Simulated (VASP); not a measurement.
Consider the following.

```
Al3Sc
1.0
    4.10000     0.00000     0.00000
    0.00000     4.10000     0.00000
    0.00000     0.00000     4.10000
Sc Al
1 3
Direct
  0.00725   0.99385   0.99336
  0.00388   0.48627   0.50893
  0.48980   0.01470   0.48554
  0.49907   0.50518   0.01217
```

Calculation: PBE GGA, VASP's PBE PAW potentials (set 64) (plane waves; VASP). Numerical set-up: 300 eV cut-off, 8×8×8 Γ-centred mesh, Gaussian smearing of 0.10 eV, potentials Sc_sv Al.

At this cut-off the stress carries a Pulay error, which pulls relaxed volumes low.

Problem. Give the force on each atom (eV/Å).

Solution. 
| atom | Fx | Fy | Fz |
|---|---|---|---|
| Sc1 | -0.461 | 0.146 | 0.208 |
| Al2 | -0.138 | 0.362 | -0.259 |
| Al3 | 0.424 | -0.377 | 0.352 |
| Al4 | 0.175 | -0.131 | -0.301 |

Problem. Give the stress tensor in GPa (positive for a compressed cell).

Solution. 
```
 0.56  -0.26   0.04
-0.26   0.77  -0.25
 0.04  -0.25   0.55
```
The pressure is its mean diagonal, 0.63 GPa.

The structure is a typed Al3Sc crystal. The cell was not relaxed at this level, atoms are displaced from their ideal sites.
